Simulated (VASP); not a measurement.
# MgTl (Pm-3m) in VASP: electric field gradients with r2SCAN

Aim: the electric field gradients of MgTl with r2SCAN.

Everything below comes from runs of VASP 6.6.1. Logs are shortened: lines on timing, memory, paths and dates and some standing lists are left out, and cuts for length are marked.

## (1) The cell of the first run

Symmetry: Pm-3m, No. 221, cubic system. Conventional cell: a = 3.637 Å, b = 3.637 Å, c = 3.637 Å, α = 90.00°, β = 90.00°, γ = 90.00°. Mg (site symmetry m-3m) has 8 Tl at 3.15 Å and 6 Mg at 3.64 Å within 4.1 Å. Tl (site symmetry m-3m) has 8 Mg at 3.15 Å and 6 Tl at 3.64 Å within 4.1 Å.

## (2) Electric field gradients, r2SCAN

Contents of POSCAR:

```
MgTl
1.0
    3.6370323147      0.0000000000      0.0000000000
    0.0000000000      3.6370323147      0.0000000000
    0.0000000000      0.0000000000      3.6370323147
Mg Tl
1 1
Direct
    0.0000000000      0.0000000000      0.0000000000
    0.5000000000      0.5000000000      0.5000000000
```

Contents of INCAR.step1:

```
SYSTEM = MgTl
PREC = Accurate ; ENCUT = 580
ISMEAR = -1 ; SIGMA = 0.05
LREAL = .False. ; LASPH = .True.
NELM = 120 ; NBANDS = 14
GGA = PE ; ALGO = Normal
EDIFF = 1E-5 ; LWAVE = .True.
LCHARG = .False. ; GGA_COMPAT = .False.
```

Contents of INCAR.step2:

```
SYSTEM = MgTl
PREC = Accurate ; ENCUT = 580
EDIFF = 1E-8 ; ISMEAR = -1
SIGMA = 0.05 ; LREAL = .False.
LASPH = .True. ; NELM = 120
ALGO = Normal ; ISIF = 2
LWAVE = .False. ; LCHARG = .False.
METAGGA = R2SCAN ; LMIXTAU = .True.
LEFG = .True. ; NBANDS = 14
ISTART = 1 ; GGA_COMPAT = .False.
```

Contents of KPOINTS:

```
Automatic mesh
0
Gamma
  11 11 11
  0 0 0
```

Potentials or basis: VASP PAW PBE potentials, release 64 (Mg, Tl_d).

Command:

```bash
$ cat potpaw_PBE.64/Mg/POTCAR potpaw_PBE.64/Tl_d/POTCAR > POTCAR
$ cp INCAR.step1 INCAR
$ mpirun -np 1 vasp_std > vasp.out
$ cp INCAR.step2 INCAR
$ mpirun -np 1 vasp_std > vasp.out
```

OUTCAR:

```text
SYSTEM = MgTl
   PREC = Accurate
   ENCUT = 580
   EDIFF = 1E-8
   ISMEAR = -1
   LREAL = .False.
   LASPH = .True.
   NELM = 120
   ISIF = 2
   METAGGA = R2SCAN
   ISTART = 1

 ion  position               nearest neighbor table
   1  0.000  0.000  0.000-   2 3.15   2 3.15   2 3.15   2 3.15   2 3.15   2 3.15   2 3.15   2 3.15

   2  0.500  0.500  0.500-   1 3.15   1 3.15   1 3.15   1 3.15   1 3.15   1 3.15   1 3.15   1 3.15

  LATTYP: Found a simple cubic cell.
 ALAT       =     3.6370323147

  Lattice vectors:

 A1 = (   3.6370323147,   0.0000000000,   0.0000000000)
 A2 = (   0.0000000000,   3.6370323147,   0.0000000000)
 A3 = (   0.0000000000,   0.0000000000,   3.6370323147)

Analysis of symmetry for initial positions (statically):
=====================================================================
 Subroutine PRICEL returns:
 Original cell was already a primitive cell.

 Routine SETGRP: Setting up the symmetry group for a
 simple cubic supercell.

 Subroutine GETGRP returns: Found 48 space group operations
 (whereof 48 operations were pure point group operations)
 out of a pool of 48 trial point group operations.

The static configuration has the point symmetry O_h .

Analysis of symmetry for dynamics (positions and initial velocities):
=====================================================================
 Subroutine PRICEL returns:
 Original cell was already a primitive cell.

 Routine SETGRP: Setting up the symmetry group for a
 simple cubic supercell.

 Subroutine GETGRP returns: Found 48 space group operations
 (whereof 48 operations were pure point group operations)
 out of a pool of 48 trial point group operations.

The dynamic configuration has the point symmetry O_h .

 Subroutine INISYM returns: Found 48 space group operations
 (whereof 48 operations are pure point group operations),
 and found     1 'primitive' translations

----------------------------------------------------------------------------------------

                                     Primitive cell

  volume of cell :      48.1107

  direct lattice vectors                    reciprocal lattice vectors
     3.637032315  0.000000000  0.000000000     0.274949440  0.000000000  0.000000000
     0.000000000  3.637032315  0.000000000     0.000000000  0.274949440  0.000000000
     0.000000000  0.000000000  3.637032315     0.000000000  0.000000000  0.274949440

  length of vectors
     3.637032315  3.637032315  3.637032315     0.274949440  0.274949440  0.274949440

  position of ions in fractional coordinates (direct lattice)
     0.000000000  0.000000000  0.000000000
     0.500000000  0.500000000  0.500000000

  ion indices of the primitive-cell ions
   primitive index   ion index
                 1           1
                 2           2

----------------------------------------------------------------------------------------

 KPOINTS: Automatic mesh

Automatic generation of k-mesh.
 Grid dimensions read from file:
 generate k-points for:   11   11   11

 Generating k-lattice:

  Cartesian coordinates                     Fractional coordinates (reciprocal lattice)
     0.024995404  0.000000000  0.000000000     0.090909091  0.000000000  0.000000000
     0.000000000  0.024995404  0.000000000     0.000000000  0.090909091  0.000000000
     0.000000000  0.000000000  0.024995404     0.000000000  0.000000000  0.090909091

  Length of vectors
     0.024995404  0.024995404  0.024995404

  Shift w.r.t. Gamma in fractional coordinates (k-lattice)
     0.000000000  0.000000000  0.000000000

 Subroutine IBZKPT returns following result:
 ===========================================

 Found     56 irreducible k-points:

 Following reciprocal coordinates:
            Coordinates               Weight
[... 32 lines left out ...]
   NGXF,Y,Z  is equivalent  to a cutoff of  27.43, 27.43, 27.43 a.u.
 SYSTEM =  MgTl
   PREC   = accura    normal or accurate (medium, high low for compatibility)
   ISTART =      1    job   : 0-new  1-cont  2-samecut
   ICHARG =      0    charge: 1-file 2-atom 10-const
   ISPIN  =      1    spin polarized calculation?
   LNONCOLLINEAR =      F non collinear calculations
   LSORBIT =      F    spin-orbit coupling
   LASPH  =      T    aspherical Exc in radial PAW
   ENCUT  =  580.0 eV  42.63 Ry    6.53 a.u.   7.14  7.14  7.14*2*pi/ulx,y,z
   NELM   =    120;   NELMIN=  2; NELMDL=  0     # of ELM steps
   EDIFF  = 0.1E-07   stopping-criterion for ELM
   LREAL  =      F    real-space projection
   EDIFFG = 0.1E-06   stopping-criterion for IOM
   NSW    =      0    number of steps for IOM
   IBRION =     -1    ionic relax: 0-MD 1-quasi-New 2-CG
   NFREE  =      0    steps in history (QN), initial steepest desc. (CG)
   ISIF   =      2    stress and relaxation
   ISYM   =      2    0-nonsym 1-usesym 2-fastsym
   POTIM  = 0.5000    time-step for ionic-motion
   TEBEG  =    0.0;   TEEND  =   0.0 temperature during run
   PSTRESS=    0.0 pullay stress
   NELECT =      15.0000    total number of electrons
   NUPDOWN=      -1.0000    fix difference up-down
   EMIN   =  10.00;   EMAX   =-10.00  energy-range for DOS
   EFERMI =   0.00;   METHOD = LEGACY
   ISMEAR =    -1;   SIGMA  =   0.05  broadening in eV -4-tet -1-fermi 0-gaus
   EFERMI_NEDOS =   21; number of points for ismear=-14 and -15
   IALGO  =     38    algorithm
   IMIX   =      4    mixing-type and parameters
     AMIX     =   0.40;   BMIX     =  1.00
     AMIX_MAG =   1.60;   BMIX_MAG =  1.00
  volume/ion in A,a.u.               =      24.06       162.33
  Fermi-wavevector in a.u.,A,eV,Ry     =   1.110090  2.097765 16.766449  1.232299
  Thomas-Fermi vector in A             =   2.246637
   LORBIT       =      0    0 simple, 1 ext, 2 COOP (PROOUT), +10 PAW based schemes
   METAGGA = R2SCAN    functional components
   LHFCALC =     F    Hartree Fock is set to
   AEXX    =    0.0000 exact exchange contribution
   IVDW    =     0    specifies the selected vdW correction
   LEPSILON=     F    determine dielectric tensor
   LRPA    =     F    only Hartree local field effects (RPA)
 non-spin polarized calculation
  energy-cutoff  :      580.00
  volume of cell :       48.11
 maximum number of plane-waves:      1551
 NGX is ok and might be reduce to    30
   NGX = 15   NGY = 15   NGZ = 15

 number of electron      14.9999997 magnetization

 Free energy of the ion-electron system (eV)
  ---------------------------------------------------
  ext. energy  EPLUGINS =         0.00000000
  ---------------------------------------------------
  free energy    TOTEN  =       -57.38925466 eV

  energy without entropy =      -57.38404331  energy(sigma->0) =      -57.38664899

 E-fermi :   5.5385     XC(G=0): -10.4994

 val. band max:        5.5274014356   @ k =   0.3636   0.2727   0.2727
 cond. band min:       5.5711139351   @ k =   0.1818   0.1818   0.0000
 fundamental gap:      0.0437124994
 Fermi energy:         5.5384798761

 k-point     1 :       0.0000    0.0000    0.0000
  band No.  band energies     occupation
      1      -6.7487      2.00000
      2      -6.7487      2.00000
      3      -6.3784      2.00000
      4      -6.3784      2.00000
      5      -6.3784      2.00000
      6      -4.5943      2.00000
      7       8.1065      0.00000
      8       8.1065      0.00000
      9       8.1065      0.00000
     10       9.5249      0.00000
     11      11.0647      0.00000
     12      11.0647      0.00000
     13      20.1634      0.00000
     14      20.1634      0.00000
[... 377 lines left out ...]
      1      -6.6890      2.00000
      2      -6.5616      2.00000
      3      -6.4784      2.00000
      4      -6.4718      2.00000
      5      -6.3925      2.00000
      6      -3.4699      2.00000
      7       3.3705      2.00000
      8       7.6780      0.00000
      9       8.0604      0.00000
     10      12.3709      0.00000
     11      12.5978      0.00000
     12      13.9938      0.00000
     13      14.8058      0.00000
     14      16.8392      0.00000

 [... further k-points ...]

------------------------ aborting loop because EDIFF is reached ----------------------------------------

  FORCE on cell =-STRESS in cart. coord.  units (eV):
  Direction    XX          YY          ZZ          XY          YZ          ZX
  --------------------------------------------------------------------------------------
  -------------------------------------------------------------------------------------
  Total       -0.0481827     -0.0481827     -0.0481827     -0.0000000     -0.0000000      0.0000000
  in kB       -1.6045752     -1.6045752     -1.6045752     -0.0000000     -0.0000000      0.0000000
  external PRESSURE =      -1.6045752 kB  Pullay stress =       0.0000000 kB

 VOLUME and BASIS-vectors are now :
 -----------------------------------------------------------------------------
  energy-cutoff  :      580.00
  volume of cell :       48.11
      direct lattice vectors                 reciprocal lattice vectors
     3.637032315  0.000000000  0.000000000     0.274949440  0.000000000  0.000000000
     0.000000000  3.637032315  0.000000000     0.000000000  0.274949440  0.000000000
     0.000000000  0.000000000  3.637032315     0.000000000  0.000000000  0.274949440

 POSITION                                       TOTAL-FORCE (eV/Angst)
 -----------------------------------------------------------------------------------
      0.00000      0.00000      0.00000         0.000000      0.000000      0.000000
      1.81852      1.81852      1.81852         0.000000      0.000000      0.000000
 -----------------------------------------------------------------------------------
    total drift:                                0.000000      0.000000      0.000000

  FREE ENERGIE OF THE ION-ELECTRON SYSTEM (eV)
  ---------------------------------------------------
  free  energy   TOTEN  =       -57.3892546600 eV

  energy  without entropy=      -57.3840433111  energy(sigma->0) =      -57.38664899

 Electric field gradients (V/A^2)
---------------------------------------------------------------------
 ion       V_xx      V_yy      V_zz      V_xy      V_xz      V_yz
---------------------------------------------------------------------
   1      -0.000    -0.000     0.000    -0.000     0.000     0.000
   2      -0.000    -0.000     0.000    -0.000     0.000    -0.000
---------------------------------------------------------------------

 Electric field gradients after diagonalization (V/A^2)
 (convention: |V_zz| > |V_xx| > |V_yy|)
----------------------------------------------------------------------
 ion       V_xx      V_yy      V_zz     asymmetry (V_yy - V_xx)/ V_zz
----------------------------------------------------------------------
   1      -0.000     0.000    -0.000      -0.639
   2      -0.000     0.000    -0.000      -1.255
----------------------------------------------------------------------

           NMR quadrupolar parameters

 Cq : quadrupolar parameter    Cq=e*Q*V_zz/h
 eta: asymmetry parameters     (V_yy - V_xx)/ V_zz
 Q  : nuclear electric quadrupole moment in mb (millibarn)
----------------------------------------------------------------------
 ion       Cq(MHz)       eta       Q (mb)
----------------------------------------------------------------------
   1      -0.000      -0.639       1.000
   2      -0.000      -1.255       1.000
----------------------------------------------------------------------
```

It took 3.6 min on 1 thread of Intel Xeon (Emerald Rapids), shared host; peak memory 0.2 GiB.

What came out:

```yaml
Free_energy: -57.3893 eV
Pressure: -0.2 GPa
Band_gap_on_the_k_mesh: zero (an odd number of electrons rules out a gap without spin polarisation)
Largest_electric_field_gradient_by_atom: under 0.05 V/Å² on every atom
```

Levels at points of the mesh, in eV from the Fermi level:
```csv
k point,band 3,band 4,band 5,band 6,band 7,band 8,band 9,band 10,band 11,band 12
"(0.00, 0.00, 0.00)",-11.92,-11.92,-11.92,-10.13,2.57,2.57,2.57,3.99,5.53,5.53
```

Caveat: the PAW data sets were made with another functional, which shifts forces and pressure a little; spin-orbit coupling is left out, which moves the levels of the heavy elements.

The gap in the log of VASP goes by the Fermi energy; the results here count the filled bands.